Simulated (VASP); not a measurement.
Calculation: PBE GGA, VASP's PBE PAW potentials (set 64) (plane waves; VASP 6.6.1).

VASP input:

KPOINTS:
```
Automatic mesh
0
Gamma
1 1 1
0 0 0
```

### INCAR
```
! general
SYSTEM=Al35N36Si
PREC  =Normal
ENCUT =400
LREAL =Auto
LASPH =.TRUE.
ISYM  =0
NELECT=290.0

! electronic loop
EDIFF =1E-5
NELM  =100
NELMIN=4
ALGO  =Fast

! smearing
ISMEAR=0
SIGMA =0.05

! functional
GGA   =PE

! ions
IBRION=2
NSW   =60
ISIF  =2
EDIFFG=-0.03

! output
LWAVE =.TRUE.
LCHARG=.FALSE.
```

File POSCAR:
```
Al35N36Si
1
    4.6932676572    -8.1289780182     0.0000000000
    4.6932676572     8.1289780182     0.0000000000
    0.0000000000     0.0000000000    10.0192026154
Al N Si
35 36 1
Direct
  0.2222220000   0.1111110000   0.2500000000
  0.1111110000   0.2222220000   0.0000000000
  0.2222220000   0.1111110000   0.7500000000
  0.1074920000   0.2211480000   0.4992230000
  0.2160250000   0.4413550000   0.2456200000
  0.1111110000   0.5555560000   0.0000000000
  0.2261980000   0.4435630000   0.7485270000
  0.1102230000   0.5539940000   0.5047900000
  0.2222220000   0.7777780000   0.2500000000
  0.1111110000   0.8888890000   0.0000000000
  0.2222220000   0.7777780000   0.7500000000
  0.1111110000   0.8888890000   0.5000000000
  0.5555560000   0.1111110000   0.2500000000
  0.4444440000   0.2222220000   0.0000000000
  0.5555560000   0.1111110000   0.7500000000
  0.4461870000   0.2184350000   0.4975870000
  0.5575620000   0.4476980000   0.2541090000
  0.4444440000   0.5555560000   0.0000000000
  0.5496770000   0.4399160000   0.7536330000
  0.5604160000   0.7820530000   0.2489140000
  0.4444440000   0.8888890000   0.0000000000
  0.5492350000   0.7739550000   0.7529260000
  0.4447030000   0.8860210000   0.4976180000
  0.8888890000   0.1111110000   0.2500000000
  0.7777780000   0.2222220000   0.0000000000
  0.8888890000   0.1111110000   0.7500000000
  0.7777780000   0.2222220000   0.5000000000
  0.8888890000   0.4444440000   0.2500000000
  0.7777780000   0.5555560000   0.0000000000
  0.8888890000   0.4444440000   0.7500000000
  0.7757790000   0.5529830000   0.4973000000
  0.8888890000   0.7777780000   0.2500000000
  0.7777780000   0.8888890000   0.0000000000
  0.8888890000   0.7777780000   0.7500000000
  0.7772740000   0.8904390000   0.5000910000
  0.2222220000   0.1111110000   0.4410000000
  0.1111110000   0.2222220000   0.1910000000
  0.2222220000   0.1111110000   0.9410000000
  0.1111110000   0.2222220000   0.6910000000
  0.2230740000   0.4445940000   0.4363420000
  0.1111110000   0.5555560000   0.1910000000
  0.2222220000   0.4444440000   0.9410000000
  0.1111110000   0.5555560000   0.6910000000
  0.2222220000   0.7777780000   0.4410000000
  0.1111110000   0.8888890000   0.1910000000
  0.2222220000   0.7777780000   0.9410000000
  0.1111110000   0.8888890000   0.6910000000
  0.5555560000   0.1111110000   0.4410000000
  0.4444440000   0.2222220000   0.1910000000
  0.5555560000   0.1111110000   0.9410000000
  0.4444440000   0.2222220000   0.6910000000
  0.5518680000   0.4441120000   0.4381250000
  0.4435780000   0.5518850000   0.1884750000
  0.5555560000   0.4444440000   0.9410000000
  0.4471160000   0.5579420000   0.6930150000
  0.5553170000   0.7723350000   0.4416610000
  0.4444440000   0.8888890000   0.1910000000
  0.5555560000   0.7777780000   0.9410000000
  0.4444440000   0.8888890000   0.6910000000
  0.8888890000   0.1111110000   0.4410000000
  0.7777780000   0.2222220000   0.1910000000
  0.8888890000   0.1111110000   0.9410000000
  0.7777780000   0.2222220000   0.6910000000
  0.8888890000   0.4444440000   0.4410000000
  0.7777780000   0.5555560000   0.1910000000
  0.8888890000   0.4444440000   0.9410000000
  0.7777780000   0.5555560000   0.6910000000
  0.8888890000   0.7777780000   0.4410000000
  0.7777780000   0.8888890000   0.1910000000
  0.8888890000   0.7777780000   0.9410000000
  0.7777780000   0.8888890000   0.6910000000
  0.4395930000   0.5552440000   0.4992620000
```

POTCAR, in this order: Al N Si (PBE.64 set). Program: vasp_gam.

Output of the run:

File OUTCAR:
```
 ion  position               nearest neighbor table
   1  0.222  0.111  0.250-  37 1.90  49 1.90  45 1.90  36 1.91  16 3.08   2 3.09  14 3.09  10 3.09
                            12 3.09   4 3.09   9 3.13  24 3.13  32 3.13  13 3.13   5 3.13  17 3.15
   2  0.111  0.222  0.000-  38 1.90  42 1.90  62 1.90  37 1.91   5 3.04   3 3.09   1 3.09  24 3.09
                            26 3.09   7 3.10  14 3.13  25 3.13  10 3.13  33 3.13  18 3.13   6 3.13
   3  0.222  0.111  0.750-  39 1.90  51 1.90  47 1.90  38 1.91  19 3.08   2 3.09  14 3.09  10 3.09
                            12 3.09   7 3.10   4 3.11  16 3.12  11 3.13  26 3.13  34 3.13  15 3.13
   4  0.107  0.221  0.499-  60 1.87  36 1.92  39 1.92  40 1.92  24 3.06  26 3.08   7 3.08   1 3.09
                            27 3.10  35 3.10   3 3.11   5 3.11   8 3.11  72 3.13  12 3.14  16 3.19
   5  0.216  0.441  0.246-  41 1.86  37 1.86  40 1.91  53 1.94   6 3.04   2 3.04  18 3.08  28 3.09
                            24 3.09   4 3.11  72 3.12   9 3.13   1 3.13   8 3.15  17 3.18  20 3.22
   6  0.111  0.556  0.000-  46 1.90  66 1.90  42 1.90  41 1.91   5 3.04   9 3.09  11 3.09  28 3.09
                            30 3.09   7 3.12  10 3.13  18 3.13  29 3.13  21 3.13  25 3.13   2 3.13
   7  0.226  0.444  0.749-  55 1.88  39 1.89  42 1.93  43 1.93  72 3.04  19 3.05   8 3.06  22 3.07
                            18 3.08   4 3.08   2 3.10   3 3.10   6 3.12  26 3.14  11 3.16  30 3.17
   8  0.110  0.554  0.505-  43 1.87  64 1.91  44 1.93  40 1.93  30 3.05  11 3.06   7 3.06  72 3.09
                             4 3.11  27 3.12  28 3.12  23 3.13   9 3.13  31 3.14  12 3.14   5 3.15
   9  0.222  0.778  0.250-  45 1.90  41 1.90  57 1.90  44 1.91  23 3.07  12 3.09  10 3.09  21 3.09
                             6 3.09   1 3.13  32 3.13  28 3.13  13 3.13   5 3.13   8 3.13  20 3.15
  10  0.111  0.889  0.000-  46 1.90  38 1.90  70 1.90  45 1.91   9 3.09  11 3.09   1 3.09   3 3.09
                            32 3.09  34 3.09   6 3.13  21 3.13  33 3.13   2 3.13  29 3.13  14 3.13
  11  0.222  0.778  0.750-  47 1.90  43 1.90  59 1.90  46 1.91   8 3.06  22 3.09  12 3.09  10 3.09
                            21 3.09   6 3.09  23 3.11   3 3.13  34 3.13  30 3.13  15 3.13   7 3.16
  12  0.111  0.889  0.500-  44 1.90  36 1.90  68 1.90  47 1.91   9 3.09  11 3.09   1 3.09   3 3.09
                            32 3.09  34 3.09  16 3.12   4 3.14   8 3.14  35 3.14  23 3.14  31 3.15
  13  0.556  0.111  0.250-  61 1.90  57 1.90  49 1.90  48 1.91  16 3.04  23 3.08  25 3.09  27 3.09
                            21 3.09  14 3.09  20 3.11  24 3.13  28 3.13   9 3.13   1 3.13  17 3.15
  14  0.444  0.222  0.000-  38 1.90  54 1.90  50 1.90  49 1.91  19 3.04   3 3.09   1 3.09  15 3.09
                            13 3.09   2 3.13  21 3.13  10 3.13  18 3.13  25 3.13  29 3.13  17 3.14
  15  0.556  0.111  0.750-  63 1.90  59 1.90  51 1.90  50 1.91  16 3.08  25 3.09  27 3.09  21 3.09
                            14 3.09  19 3.11  23 3.12  26 3.13  30 3.13  11 3.13   3 3.13  22 3.14
  16  0.446  0.218  0.498-  48 1.85  36 1.91  52 1.93  51 1.94  13 3.04  17 3.07   1 3.08  15 3.08
                            27 3.09  23 3.11   3 3.12  31 3.12  12 3.12  19 3.13   4 3.19  72 3.19
  17  0.558  0.448  0.254-  52 1.84  53 1.89  65 1.90  49 1.94  31 3.01  72 3.07  16 3.07  32 3.10
                            29 3.11  18 3.12  20 3.13  28 3.13  14 3.14  13 3.15   1 3.15   5 3.18
  18  0.444  0.556  0.000-  53 1.89  42 1.90  58 1.90  54 1.90  22 3.05  19 3.05   7 3.08   5 3.08
                            20 3.10  17 3.12  21 3.13   6 3.13   2 3.13  33 3.13  29 3.13  14 3.13
  19  0.550  0.440  0.754-  51 1.88  54 1.88  55 1.89  67 1.96  14 3.04  18 3.05   7 3.05   3 3.08
                            29 3.09  15 3.11  16 3.13  22 3.14  72 3.14  31 3.16  30 3.16  34 3.18
  20  0.560  0.782  0.249-  69 1.86  57 1.90  56 1.93  53 1.97  33 3.06  23 3.07  35 3.07  21 3.08
...
```

OSZICAR:
```
...
RMM:  13    -0.521159223691E+03    0.16385E-02   -0.18535E-02   364   0.235E-01    0.754E-02
RMM:  14    -0.521159471320E+03   -0.24763E-03   -0.14966E-03   365   0.934E-02    0.739E-02
RMM:  15    -0.521159421442E+03    0.49878E-04   -0.55445E-04   366   0.424E-02    0.383E-02
RMM:  16    -0.521159422595E+03   -0.11535E-05   -0.18047E-04   368   0.253E-02    0.315E-02
RMM:  17    -0.521159425795E+03   -0.31998E-05   -0.37330E-05   263   0.119E-02
   1 F= -.52115943E+03 E0= -.52115943E+03  d E =-.521159E+03
       N       E                     dE             d eps       ncg     rms          rms(c)
DAV:   1    -0.521642614085E+03   -0.48319E+00   -0.16915E+02   364   0.309E+01    0.349E+00
RMM:   2    -0.521874606550E+03   -0.23199E+00   -0.39694E+00   365   0.420E+00    0.132E+00
RMM:   3    -0.521852674880E+03    0.21932E-01   -0.43400E-01   365   0.143E+00    0.933E-01
RMM:   4    -0.521844529482E+03    0.81454E-02   -0.10395E-01   365   0.669E-01    0.413E-01
RMM:   5    -0.521845304686E+03   -0.77520E-03   -0.13512E-02   380   0.265E-01    0.206E-01
RMM:   6    -0.521845577916E+03   -0.27323E-03   -0.33934E-03   369   0.130E-01    0.538E-02
RMM:   7    -0.521845630021E+03   -0.52105E-04   -0.75968E-04   393   0.558E-02    0.386E-02
RMM:   8    -0.521845642549E+03   -0.12528E-04   -0.14126E-04   360   0.266E-02    0.926E-03
RMM:   9    -0.521845643460E+03   -0.91079E-06   -0.40017E-05   261   0.134E-02
   2 F= -.52184564E+03 E0= -.52184564E+03  d E =-.686218E+00
       N       E                     dE             d eps       ncg     rms          rms(c)
DAV:   1    -0.521865709908E+03   -0.20067E-01   -0.37374E+00   408   0.466E+00    0.456E-01
RMM:   2    -0.521869247454E+03   -0.35375E-02   -0.83963E-02   365   0.606E-01    0.206E-01
RMM:   3    -0.521868482546E+03    0.76491E-03   -0.10359E-02   365   0.213E-01    0.121E-01
RMM:   4    -0.521868368430E+03    0.11412E-03   -0.28048E-03   365   0.102E-01    0.444E-02
RMM:   5    -0.521868388255E+03   -0.19825E-04   -0.34388E-04   381   0.399E-02    0.260E-02
RMM:   6    -0.521868392649E+03   -0.43932E-05   -0.67763E-05   308   0.181E-02
   3 F= -.52186839E+03 E0= -.52186839E+03  d E =-.708967E+00
       N       E                     dE             d eps       ncg     rms          rms(c)
DAV:   1    -0.521945413757E+03   -0.77026E-01   -0.36131E+01   364   0.145E+01    0.153E+00
RMM:   2    -0.521981315014E+03   -0.35901E-01   -0.70883E-01   365   0.170E+00    0.600E-01
RMM:   3    -0.521977310799E+03    0.40042E-02   -0.91098E-02   365   0.608E-01    0.333E-01
RMM:   4    -0.521976678879E+03    0.63192E-03   -0.21190E-02   366   0.289E-01    0.121E-01
RMM:   5    -0.521976756946E+03   -0.78066E-04   -0.23538E-03   377   0.108E-01    0.701E-02
RMM:   6    -0.521976781409E+03   -0.24463E-04   -0.52125E-04   375   0.489E-02    0.259E-02
RMM:   7    -0.521976791358E+03   -0.99500E-05   -0.11927E-04   348   0.218E-02    0.164E-02
RMM:   8    -0.521976792739E+03   -0.13805E-05   -0.27760E-05   242   0.104E-02
   4 F= -.52197679E+03 E0= -.52197679E+03  d E =-.108400E+00
       N       E                     dE             d eps       ncg     rms          rms(c)
DAV:   1    -0.521977208634E+03   -0.41728E-03   -0.15465E-01   432   0.943E-01    0.963E-02
RMM:   2    -0.521977356367E+03   -0.14773E-03   -0.30080E-03   365   0.108E-01    0.407E-02
RMM:   3    -0.521977338830E+03    0.17536E-04   -0.39677E-04   365   0.398E-02    0.242E-02
RMM:   4    -0.521977337252E+03    0.15782E-05   -0.85754E-05   317   0.184E-02
   5 F= -.52197734E+03 E0= -.52197734E+03  d E =-.108945E+00
       N       E                     dE             d eps       ncg     rms          rms(c)
DAV:   1    -0.521993535136E+03   -0.16196E-01   -0.36742E+00   376   0.490E+00    0.345E-01
RMM:   2    -0.521998167359E+03   -0.46322E-02   -0.72866E-02   364   0.607E-01    0.194E-01
RMM:   3    -0.521997789124E+03    0.37824E-03   -0.79372E-03   366   0.206E-01    0.127E-01
RMM:   4    -0.521997416505E+03    0.37262E-03   -0.30550E-03   365   0.114E-01    0.359E-02
RMM:   5    -0.521997436765E+03   -0.20260E-04   -0.41580E-04   388   0.434E-02    0.265E-02
RMM:   6    -0.521997442248E+03   -0.54823E-05   -0.10338E-04   354   0.200E-02    0.123E-02
RMM:   7    -0.521997441893E+03    0.35434E-06   -0.17241E-05   231   0.914E-03
   6 F= -.52199744E+03 E0= -.52199744E+03  d E =-.201046E-01
       N       E                     dE             d eps       ncg     rms          rms(c)
DAV:   1    -0.521997534087E+03   -0.91839E-04   -0.24488E-02   440   0.399E-01    0.288E-02
RMM:   2    -0.521997564797E+03   -0.30710E-04   -0.49552E-04   364   0.497E-02    0.153E-02
RMM:   3    -0.521997562930E+03    0.18671E-05   -0.57459E-05   308   0.174E-02    0.100E-02
RMM:   4    -0.521997560747E+03    0.21827E-05   -0.19021E-05   225   0.916E-03
   7 F= -.52199756E+03 E0= -.52199756E+03  d E =-.202235E-01
       N       E                     dE             d eps       ncg     rms          rms(c)
DAV:   1    -0.522002951124E+03   -0.53882E-02   -0.14786E+00   370   0.308E+00    0.204E-01
RMM:   2    -0.522004331963E+03   -0.13808E-02   -0.24283E-02   364   0.347E-01    0.107E-01
RMM:   3    -0.522004198850E+03    0.13311E-03   -0.29697E-03   366   0.124E-01    0.642E-02
RMM:   4    -0.522004148570E+03    0.50281E-04   -0.84949E-04   365   0.604E-02    0.219E-02
RMM:   5    -0.522004160061E+03   -0.11492E-04   -0.12905E-04   374   0.236E-02    0.141E-02
RMM:   6    -0.522004161732E+03   -0.16704E-05   -0.20201E-05   232   0.102E-02
   8 F= -.52200416E+03 E0= -.52200416E+03  d E =-.660098E-02
       N       E                     dE             d eps       ncg     rms          rms(c)
DAV:   1    -0.522004427539E+03   -0.26748E-03   -0.13077E-01   400   0.916E-01    0.603E-02
RMM:   2    -0.522004551286E+03   -0.12375E-03   -0.21569E-03   365   0.103E-01    0.317E-02
RMM:   3    -0.522004540260E+03    0.11026E-04   -0.26156E-04   366   0.370E-02    0.192E-02
RMM:   4    -0.522004536096E+03    0.41639E-05   -0.75635E-05   340   0.181E-02
   9 F= -.52200454E+03 E0= -.52200454E+03  d E =-.697535E-02
       N       E                     dE             d eps       ncg     rms          rms(c)
DAV:   1    -0.522006727530E+03   -0.21873E-02   -0.45742E-01   376   0.174E+00    0.120E-01
RMM:   2    -0.522007338119E+03   -0.61059E-03   -0.83171E-03   364   0.213E-01    0.655E-02
RMM:   3    -0.522007335973E+03    0.21457E-05   -0.10200E-03   368   0.746E-02    0.437E-02
RMM:   4    -0.522007313102E+03    0.22871E-04   -0.35260E-04   365   0.397E-02    0.147E-02
RMM:   5    -0.522007316166E+03   -0.30639E-05   -0.54117E-05   287   0.156E-02
  10 F= -.52200732E+03 E0= -.52200732E+03  d E =-.278007E-02
       N       E                     dE             d eps       ncg     rms          rms(c)
DAV:   1    -0.522007392855E+03   -0.79752E-04   -0.27563E-02   416   0.428E-01    0.298E-02
RMM:   2    -0.522007433752E+03   -0.40897E-04   -0.52718E-04   364   0.542E-02    0.172E-02
RMM:   3    -0.522007433727E+03    0.24193E-07   -0.64894E-05   306   0.191E-02    0.117E-02
RMM:   4    -0.522007432434E+03    0.12929E-05   -0.21588E-05   225   0.997E-03
  11 F= -.52200743E+03 E0= -.52200743E+03  d E =-.289634E-02
       N       E                     dE             d eps       ncg     rms          rms(c)
DAV:   1    -0.522008002063E+03   -0.56834E-03   -0.25333E-01   376   0.130E+00    0.823E-02
RMM:   2    -0.522008245416E+03   -0.24335E-03   -0.41211E-03   365   0.145E-01    0.425E-02
RMM:   3    -0.522008232168E+03    0.13249E-04   -0.52472E-04   367   0.521E-02    0.270E-02
RMM:   4    -0.522008222729E+03    0.94390E-05   -0.15123E-04   365   0.256E-02    0.898E-03
RMM:   5    -0.522008224738E+03   -0.20098E-05   -0.23532E-05   241   0.103E-02
  12 F= -.52200822E+03 E0= -.52200822E+03  d E =-.792304E-03
```

File OUTCAR:
```
------------------------ aborting loop because EDIFF is reached ----------------------------------------
  FORCE on cell =-STRESS in cart. coord.  units (eV):
  Direction    XX          YY          ZZ          XY          YZ          ZX
  --------------------------------------------------------------------------------------
  Total       10.0894164     10.3437060      2.3991033     -0.0191673      0.0032801      0.0031811
  in kB       21.1447327     21.6776562      5.0278822     -0.0401695      0.0068743      0.0066668
  external PRESSURE =      15.9500904 kB  Pullay stress =       0.0000000 kB
  volume of cell :      764.49
      direct lattice vectors                 reciprocal lattice vectors
     4.693267657 -8.128978018  0.000000000     0.106535582 -0.061508347  0.000000000
     4.693267657  8.128978018  0.000000000     0.106535582  0.061508347  0.000000000
     0.000000000  0.000000000 10.019202615     0.000000000  0.000000000  0.099808342
  FREE ENERGIE OF THE ION-ELECTRON SYSTEM (eV)
  ---------------------------------------------------
  free  energy   TOTEN  =      -522.0082247383 eV

  energy  without entropy=     -522.0082247383  energy(sigma->0) =     -522.00822474

 reached required accuracy - stopping structural energy minimisation
```
(Selected blocks of OUTCAR.)

**CONTCAR**
```
Al35N36Si
   1.00000000000000
     4.6932676571999998   -8.1289780181999998    0.0000000000000000
     4.6932676571999998    8.1289780181999998    0.0000000000000000
     0.0000000000000000    0.0000000000000000   10.0192026153999993
  Al              N               Si
    35    36     1
Direct
     0.2220322627485320    0.1107804909155398    0.2495752784039843
     0.1111940905772821    0.2220435405878259    0.9996495046912135
     0.2217998358683388    0.1103800688354348    0.7503290056083944
     0.1109247373057747    0.2207224209882886    0.5002466364256314
     0.2232664794085016    0.4449037693879335    0.2482195551457681
     0.1111549595556302    0.5556027664954230    0.9995736189710902
     0.2200485912883191    0.4431435560896240    0.7489367175836451
     0.1108958400925149    0.5563338285384735    0.5003326344905662
     0.2220303078258467    0.7776296540573382    0.2496013305445172
     0.1109895423459515    0.8887036804001121    0.0002380952747623
     0.2218749344341014    0.7776497650830576    0.7503884486189804
     0.1106908944305229    0.8883646643250785    0.4997400818677853
     0.5561884055673264    0.1112842501354785    0.2495661976654105
     0.4441548382501961    0.2220840964345512    0.9997020812711768
     0.5553447961758312    0.1107441472443194    0.7500553459260585
     0.4428710275112590    0.2207108262061452    0.5003069297681554
     0.5546235730230673    0.4447657373548386    0.2482416661494354
     0.4442505239027039    0.5552965973807892    0.9990488307401133
     0.5560100874536108    0.4430589312338060    0.7489417737142492
     0.5547385676187649    0.7761447618539035    0.2482603617352176
     0.4441950706166241    0.8885106253449181    0.9997841662532490
     0.5560889990447810    0.7790522818778364    0.7489651748605316
     0.4429133504821183    0.8882623130790763    0.5003481434694197
     0.8883426014805910    0.1112503243679236    0.2494508486705268
     0.7777276943161843    0.2221633979747302    0.9992763285246781
     0.8885571562134853    0.1107370877073229    0.7499197622520007
     0.7774961936055610    0.2218360494313465    0.5007092885690934
     0.8883132144380278    0.4436306326815234    0.2495061518901731
     0.7774983130565332    0.5555670201989179    0.9997949279081644
     0.8884319555882176    0.4441088719366640    0.7499951359011362
     0.7783777489441465    0.5563659049766947    0.5003652790095262
     0.8888044227902148    0.7776522057859862    0.2496833229376209
     0.7775665220552695    0.8885253253751270    0.9996875352770154
     0.8888305463891576    0.7775532369015996    0.7504764273255463
     0.7783941218263140    0.8882664195694480    0.5003667128886276
     0.2218983082421055    0.1107391865465972    0.4409950287022362
     0.1113858293514753    0.2228933675195882    0.1919851411705121
     0.2221057985247888    0.1109123450426756    0.9415284341489714
     0.1110398314086188    0.2219248747756123    0.6907740273094831
     0.2351401991449042    0.4506953010527452    0.4443419176589743
     0.1113108939183818    0.5549667660612747    0.1918906628912678
     0.2230324999136839    0.4447389278155263    0.9395044595696707
     0.1110050832950825    0.5553575483778666    0.6909032090134992
     0.2219712686989912    0.7772592044377101    0.4410506234050635
     0.1109633100152594    0.8886507380495092    0.1916506277531752
     0.2221898073645450    0.7776826237081571    0.9415392962496832
     0.1107411162673463    0.8884123992869082    0.6909955111922363
     0.5555737015362260    0.1108128155838292    0.4411796008107067
     0.4447190732402882    0.2228111258762067    0.1920409230778706
     0.5550520224773143    0.1107186945487482    0.9413500688773805
     0.4440363462420057    0.2218566745240630    0.6908073913379779
     0.5484517216691478    0.4506043683714344    0.4444124416912830
     0.4441725860018783    0.5552475371600403    0.1896114550002060
     0.5548575411317891    0.4447189400595772    0.9395625674740423
     0.4439926032862735    0.5550034175280351    0.6797492777861640
     0.5484776988317623    0.7639266912198651    0.4443605617760943
     0.4447881108376083    0.8882400188084981    0.1921037603150089
     0.5548560308845686    0.7765113592111704    0.9395933513497253
     0.4441052412083246    0.8882490811717357    0.6908417146201762
     0.8883757559592249    0.1108080444824600    0.4410940941267312
     0.7777179045026286    0.2221393067854277    0.1906059720090312
     0.8889668693348510    0.1107500105703424    0.9412080996521505
     0.7775072083836202    0.2218968647711971    0.6917281067913835
     0.8883841202380952    0.4437937961756400    0.4411643049532031
     0.7766611463677423    0.5549894068796131    0.1921240859627571
     0.8889254184833860    0.4447890366818896    0.9412648949265348
     0.7771943579171164    0.5553168136807671    0.6908434872260749
     0.8883414034331231    0.7773145250069996    0.4411265234976828
     0.7767349841501908    0.8882501934081692    0.1919792551550913
     0.8887273809182403    0.7776236561347910    0.9416451349661625
     0.7772346071080479    0.8882184746588425    0.6908799868363128
     0.4440570134800591    0.5550186132694086    0.5004987003821106
```

At this cut-off the stress carries a Pulay error, which pulls relaxed volumes low. The cell is charged, with a uniform compensating background. The supercell is sampled at Γ alone, which is coarse: total energies, pressure and levels can be off, energies of defects by several tenths of an eV.

The cell is a supercell with a defect, built from AlN (wurtzite): Si_Al, charge -1. The run is not spin-polarised, so no state with unpaired spins was tried. Silicon stays fourfold coordinated on the Al site, and the two electrons above the valence bands fill a level at the conduction-band edge, not a deep defect level. The relaxation did not reach the strongly distorted DX configuration, in which such a donor can bind two electrons, so this energy need not be that of the lowest state at charge -1.
